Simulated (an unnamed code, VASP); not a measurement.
## Cross-check of ReOs (Os-Re-Re-Os stack, (100) layers) between VASP and the unnamed code

Aim: how closely do two programs agree when they are given the same cell, functional and k mesh? The cell is taken from a series of runs on this material, whose earlier steps may have relaxed, scaled, displaced or heated it; both programs get it as it stands.

Calculated with the unnamed code; plane waves, with VASP 6.6.1 beside it; PBEsol.

## Step 1: The starting structure

The cell holds 4 atoms: 2 Os and 2 Re. Cell: a = 2.709 Å, b = 2.709 Å, c = 35.467 Å, α = 90.0°, β = 90.0°, γ = 90.0°. It derives from ReOs. Vacuum lies along c.

As a file:

```xyz
4
Lattice="2.7095 0.0000 0.0000 0.0000 2.7095 0.0000 0.0000 0.0000 35.4665" Properties=species:S:1:pos:R:3
Os    0.0000    2.7095    5.6243
Os    1.3547    1.3547   11.2090
Re    1.3547    1.3547    7.3680
Re    0.0000    2.7095    9.4652
```

## Step 2: VASP: zone-centre phonons, PBEsol

Second derivatives magnify differences that forces hide, and they need a tight electronic threshold.

Lines of VASP's logs that name or quote its potential files are left out.

INCAR reads:

```
SYSTEM = ReOs
PREC = Accurate
ENCUT = 600
EDIFF = 1E-08
NELM = 120
ISMEAR = 1
SIGMA = 0.2
LREAL = .FALSE.
ALGO = Normal
GGA = PS
NBANDS = 21
LASPH = .TRUE.
LORBIT = 11
LWAVE = .FALSE.
LCHARG = .FALSE.
ISIF = 2
IBRION = 8
GGA_COMPAT = .FALSE.
NELMDL = -8
KPAR = 2
```

POSCAR reads:

```
ReOs
1.0
    2.7094951847      0.0000000000      0.0000000000
    0.0000000000      2.7094951847      0.0000000000
    0.0000000000      0.0000000000     35.4665211220
Os Re
2 2
Direct
    0.0000000000      1.0000000000      0.1585807733
    0.5000000000      0.5000000000      0.3160431669
    0.5000000000      0.5000000000      0.2077463179
    0.0000000000      1.0000000000      0.2668776223
```

KPOINTS reads:

```
Automatic mesh
0
Gamma
6 6 1
0 0 0
```

Potentials, in the order of the species: Os and Re (PBE family, release 64).

Started as:

```
> mpirun -np 2 vasp_std
```

Numbers of over 12 decimals in the logs are rounded to 6 here.

The log of the run:

```text
[banner, memory and clock lines left out]
running    2 mpi-ranks, on    1 nodes
 distrk:  each k-point on    1 cores,    2 groups
 distr:  one band on    1 cores,    1 groups

 POSCAR found type information on POSCAR OsRe
 POSCAR found :  2 types and       4 ions
|                                                                             |
|               ----> ADVICE to this user running VASP <----                  |
|                                                                             |
|     You enforced a specific xc type in the INCAR file but a different       |
|     [... a line on the potential file left out ...]
|     I HOPE YOU KNOW WHAT YOU ARE DOING!                                     |
|                                                                             |

 LDA part: xc-table for (Slater+PW92), standard interpolation
 POSCAR, INCAR and KPOINTS ok, starting setup
 FFT: planning ... GRIDC
 FFT: planning ... GRID_SOFT
 FFT: planning ... GRID
 WAVECAR not read
 entering main loop
       N       E                     dE             d eps       ncg     rms          rms(c)
DAV:   1     0.207339868666E+03    0.20734E+03   -0.11582E+04   681   0.127E+03
DAV:   2    -0.194992787182E+02   -0.22684E+03   -0.21174E+03   793   0.467E+02
DAV:   3    -0.478614044010E+02   -0.28362E+02   -0.25566E+02   808   0.139E+02
DAV:   4    -0.503416022917E+02   -0.24802E+01   -0.21578E+01   798   0.386E+01
DAV:   5    -0.505832139909E+02   -0.24161E+00   -0.18998E+00   800   0.875E+00
DAV:   6    -0.506157808736E+02   -0.32567E-01   -0.25604E-01   782   0.248E+00
DAV:   7    -0.506185124143E+02   -0.27315E-02   -0.25276E-02   800   0.622E-01
DAV:   8    -0.506189384682E+02   -0.42605E-03   -0.41033E-03   752   0.148E-01    0.521E+01
DAV:   9    -0.486325394446E+02    0.19864E+01   -0.74014E+00   824   0.215E+01    0.246E+01
DAV:  10    -0.601042288001E+02   -0.11472E+02   -0.55444E+01   840   0.149E+02    0.237E+01
DAV:  11    -0.471807193624E+02    0.12924E+02   -0.43132E+01   840   0.989E+01    0.197E+00
DAV:  12    -0.473987110080E+02   -0.21799E+00   -0.25707E+00   742   0.119E+01    0.116E+00
DAV:  13    -0.473998426658E+02   -0.11317E-02   -0.75510E-02   800   0.406E+00    0.125E+00
DAV:  14    -0.474026209647E+02   -0.27783E-02   -0.36543E-02   832   0.347E+00    0.756E-01
[...]
DAV:  28    -0.473902649583E+02   -0.15723E-05   -0.21050E-08   371   0.282E-03    0.100E-03
DAV:  29    -0.473902652699E+02   -0.31156E-06   -0.62184E-09   408   0.244E-03    0.555E-04
DAV:  30    -0.473902654111E+02   -0.14120E-06   -0.18546E-09   368   0.188E-03    0.592E-04
DAV:  31    -0.473902654707E+02   -0.59638E-07   -0.54743E-10   345   0.178E-03    0.321E-04
DAV:  32    -0.473902655193E+02   -0.48517E-07   -0.17070E-10   345   0.996E-04    0.377E-04
DAV:  33    -0.473902655595E+02   -0.40232E-07    0.24298E-10   345   0.151E-03    0.271E-04
DAV:  34    -0.473902655805E+02   -0.21064E-07    0.45807E-10   330   0.780E-04    0.242E-04
DAV:  35    -0.473902655870E+02   -0.64515E-08    0.72279E-10   320   0.120E-03
   1 F= -.47390266E+02 E0= -.47384600E+02  d E =-.169959E-01
 Linear response reoptimize wavefunctions to high precision
DAV:   1    -0.473902655934E+02   -0.64451E-08   -0.18088E-09   424   0.674E-04
DAV:   2    -0.473902655936E+02   -0.17099E-09    0.13763E-09   345   0.796E-04
DAV:   3    -0.473902655936E+02   -0.25466E-10    0.14855E-09   325   0.505E-04
 Linear response DOF=           4
 Linear response progress:
  Degree of freedom:   1/  4
       N       E                     dE             d eps       ncg     rms          rms(c)
RMM:   1    -0.196222368961E+00   -0.19622E+00   -0.65766E-02  1068   0.454E+00
RMM:   2    -0.198904744551E+00   -0.26824E-02   -0.56801E-03  1063   0.135E+00    0.146E-01
RMM:   3    -0.198514716506E+00    0.39003E-03   -0.18046E-03  1417   0.254E-01    0.927E-02
RMM:   4    -0.199514979766E+00   -0.10003E-02   -0.84501E-04  1335   0.264E-01    0.253E-01
RMM:   5    -0.198069410513E+00    0.14456E-02   -0.21587E-04  1186   0.209E-01    0.213E-02
RMM:   6    -0.198087093678E+00   -0.17683E-04   -0.11780E-04  1285   0.764E-02    0.223E-02
RMM:   7    -0.198096505517E+00   -0.94118E-05   -0.31157E-05  1164   0.495E-02    0.770E-03
RMM:   8    -0.198102140262E+00   -0.56347E-05   -0.29442E-05  1513   0.197E-02    0.453E-03
RMM:   9    -0.198096272506E+00    0.58678E-05    0.89818E-08  1149   0.123E-02    0.225E-03
RMM:  10    -0.198091835902E+00    0.44366E-05   -0.17450E-06  1323   0.629E-03    0.167E-03
RMM:  11    -0.198088723001E+00    0.31129E-05    0.99973E-08  1318   0.354E-03    0.462E-04
RMM:  12    -0.198087549976E+00    0.11730E-05   -0.47459E-07  1613   0.135E-03    0.215E-04
RMM:  13    -0.198087345348E+00    0.20463E-06    0.20381E-07  1332   0.751E-04    0.149E-04
RMM:  14    -0.198087352618E+00   -0.72701E-08   -0.22849E-08  1636   0.501E-04    0.763E-05
 first order change of Fermi-energy  -0.16528E-01
 force on displaced ion       1 direction 1 :  -7.213   0.000   0.015
 Linear response progress:
  Degree of freedom:   2/  4
       N       E                     dE             d eps       ncg     rms          rms(c)
RMM:   1    -0.247754932187E+00   -0.24775E+00    0.86392E-02   516   0.211E+01
RMM:   2    -0.280588535622E+00   -0.32834E-01   -0.30116E-02   845   0.216E+00    0.451E-01
[...]
RMM:   7    -0.280784846045E+00    0.98783E-03   -0.57051E-04   721   0.419E-01    0.130E-01
RMM:   8    -0.280724714101E+00    0.60132E-04   -0.10450E-03   750   0.394E-01    0.614E-02
RMM:   9    -0.280697571861E+00    0.27142E-04   -0.22763E-04   751   0.125E-01    0.121E-02
RMM:  10    -0.280669984438E+00    0.27587E-04   -0.68960E-05   882   0.462E-02    0.793E-03
RMM:  11    -0.280653652497E+00    0.16332E-04   -0.88922E-06   802   0.221E-02    0.624E-03
RMM:  12    -0.280645690294E+00    0.79622E-05   -0.46479E-06   987   0.848E-03    0.305E-03
RMM:  13    -0.280638516159E+00    0.71741E-05   -0.52626E-08   742   0.545E-03    0.185E-03
RMM:  14    -0.280638439457E+00    0.76703E-07   -0.45087E-07   994   0.197E-03    0.726E-04
RMM:  15    -0.280638104988E+00    0.33447E-06   -0.17594E-07   858   0.975E-04    0.446E-04
RMM:  16    -0.280638132226E+00   -0.27237E-07   -0.41138E-07   779   0.926E-04    0.128E-04
RMM:  17    -0.280637818227E+00    0.31400E-06   -0.33150E-08   955   0.596E-04    0.603E-05
RMM:  18    -0.280637926229E+00   -0.10800E-06    0.26122E-08   888   0.504E-04    0.315E-05
RMM:  19    -0.280637683216E+00    0.24301E-06   -0.34383E-07   925   0.492E-04    0.633E-05
RMM:  20    -0.280637767903E+00   -0.84686E-07    0.59775E-09   946   0.478E-04    0.502E-05
RMM:  21    -0.280637709381E+00    0.58521E-07   -0.27389E-07   932   0.465E-04    0.376E-05
RMM:  22    -0.280637740492E+00   -0.31111E-07    0.56447E-08   989   0.466E-04    0.177E-05
RMM:  23    -0.280637761220E+00   -0.20728E-07   -0.26191E-07  1035   0.465E-04    0.327E-06
RMM:  24    -0.280637762910E+00   -0.16902E-08    0.50648E-08  1148   0.460E-04    0.336E-06
 first order change of Fermi-energy   0.37985E+00
 force on displaced ion       1 direction 3 :   0.000   0.000 -11.463
 Linear response progress:
  Degree of freedom:   3/  4
       N       E                     dE             d eps       ncg     rms          rms(c)
RMM:   1    -0.806498691238E-01   -0.80650E-01   -0.76346E+00   696   0.151E+02
RMM:   2    -0.146264553636E+00   -0.65615E-01   -0.68807E-02  1479   0.245E+00    0.153E-01
RMM:   3    -0.146443308873E+00   -0.17876E-03   -0.30018E-03  1549   0.347E-01    0.102E-01
RMM:   4    -0.147585399428E+00   -0.11421E-02   -0.15013E-03  1444   0.302E-01    0.249E-01
RMM:   5    -0.146224921095E+00    0.13605E-02   -0.53780E-04  1320   0.225E-01    0.425E-02
RMM:   6    -0.146200874781E+00    0.24046E-04   -0.21292E-04  1464   0.922E-02    0.249E-02
RMM:   7    -0.146191885937E+00    0.89888E-05   -0.64070E-05  1360   0.549E-02    0.101E-02
RMM:   8    -0.146208458256E+00   -0.16572E-04   -0.12435E-04  1624   0.273E-02    0.462E-03
RMM:   9    -0.146202105762E+00    0.63525E-05   -0.11306E-05  1497   0.149E-02    0.293E-03
RMM:  10    -0.146202578146E+00   -0.47238E-06   -0.14470E-05  1541   0.744E-03    0.115E-03
RMM:  11    -0.146198734869E+00    0.38433E-05    0.51922E-06  1582   0.366E-03    0.591E-04
RMM:  12    -0.146197652610E+00    0.10823E-05    0.87389E-06  1644   0.179E-03    0.152E-04
RMM:  13    -0.146198271591E+00   -0.61898E-06    0.15968E-06  1799   0.900E-04    0.738E-05
RMM:  14    -0.146198340846E+00   -0.69255E-07    0.28013E-06  1700   0.694E-04    0.447E-05
RMM:  15    -0.146198466541E+00   -0.12570E-06    0.18518E-06  1719   0.610E-04    0.121E-05
RMM:  16    -0.146198458316E+00    0.82249E-08    0.17139E-06  1791   0.618E-04    0.678E-06
RMM:  17    -0.146198458612E+00   -0.29672E-09    0.16545E-06  1768   0.614E-04    0.377E-06
RMM:  18    -0.146198461091E+00   -0.24785E-08    0.14757E-06  1779   0.650E-04    0.222E-06
RMM:  19    -0.146198449857E+00    0.11234E-07    0.13613E-06  1888   0.650E-04    0.180E-06
RMM:  20    -0.146198449308E+00    0.54933E-09    0.13306E-06  1879   0.645E-04    0.126E-06
RMM:  21    -0.146198442197E+00    0.71110E-08    0.10639E-06  1914   0.654E-04    0.110E-06
RMM:  22    -0.146198438903E+00    0.32941E-08    0.10345E-06  1910   0.652E-04    0.123E-06
RMM:  23    -0.146198438208E+00    0.69493E-09    0.11998E-06  1939   0.630E-04    0.130E-06
 first order change of Fermi-energy   0.15570E-01
 force on displaced ion       3 direction 1 :  -6.207   0.000  -0.008
 Linear response progress:
  Degree of freedom:   4/  4
       N       E                     dE             d eps       ncg     rms          rms(c)
RMM:   1    -0.145889585778E+00   -0.14589E+00   -0.75223E+00   428   0.155E+02
RMM:   2    -0.218331884470E+00   -0.72442E-01   -0.70392E-02   926   0.286E+00    0.452E-01
RMM:   3    -0.301321190227E+00   -0.82989E-01   -0.24101E-02   898   0.188E+00    0.236E+00
RMM:   4    -0.220740135531E+00    0.80581E-01   -0.90570E-03   849   0.151E+00    0.551E-01
RMM:   5    -0.218035535486E+00    0.27046E-02   -0.25116E-03   817   0.562E-01    0.315E-01
RMM:   6    -0.218150364746E+00   -0.11483E-03   -0.20132E-03   834   0.484E-01    0.127E-01
RMM:   7    -0.218066864119E+00    0.83501E-04   -0.75514E-04   768   0.477E-01    0.101E-01
RMM:   8    -0.218168869481E+00   -0.10201E-03   -0.39955E-04  1017   0.116E-01    0.495E-02
RMM:   9    -0.218120268182E+00    0.48601E-04   -0.63864E-05   811   0.144E-01    0.153E-02
RMM:  10    -0.218103410620E+00    0.16858E-04   -0.40149E-05   950   0.487E-02    0.551E-03
RMM:  11    -0.218102924998E+00    0.48562E-06   -0.92862E-06   953   0.179E-02    0.381E-03
RMM:  12    -0.218100558163E+00    0.23668E-05   -0.17973E-06   990   0.637E-03    0.312E-03
RMM:  13    -0.218096025832E+00    0.45323E-05   -0.75725E-08   900   0.418E-03    0.147E-03
RMM:  14    -0.218095045259E+00    0.98057E-06   -0.44036E-07   955   0.230E-03    0.265E-04
[...]
RMM:  19    -0.218095921684E+00    0.35209E-07   -0.19062E-07  1016   0.688E-04    0.331E-05
RMM:  20    -0.218095949518E+00   -0.27834E-07   -0.42316E-08   982   0.732E-04    0.311E-05
RMM:  21    -0.218095953832E+00   -0.43144E-08   -0.15086E-07  1057   0.658E-04    0.122E-05
RMM:  22    -0.218095946594E+00    0.72383E-08   -0.19982E-07  1091   0.652E-04    0.697E-06
RMM:  23    -0.218095943333E+00    0.32606E-08   -0.33266E-07  1084   0.654E-04    0.607E-06
RMM:  24    -0.218095943534E+00   -0.20085E-09   -0.14447E-07  1112   0.649E-04    0.292E-06
RMM:  25    -0.218095956031E+00   -0.12496E-07   -0.15165E-07  1152   0.652E-04    0.255E-06
RMM:  26    -0.218095951061E+00    0.49698E-08   -0.95838E-09  1130   0.650E-04    0.453E-06
 first order change of Fermi-energy   0.12766E-01
 force on displaced ion       3 direction 3 :   0.000   0.000 -13.688
 Linear response finished
```

[end of part 1 of 3]

[Lines on the potential files, build, host, timing and source positions are cut from VASP's logs without a mark.]

[Logs are printed without paths, hosts, clocks, repeated set-up lines and the standing remarks that a program may print on its own settings, such as how far it seeks lower states.]

[Hosts, paths, dates, database ids (printed as entryN), source tags and the programs' standing remarks are cut or masked in the printed files.]

[VASP runs that did not converge can be left out without a line of their own.]
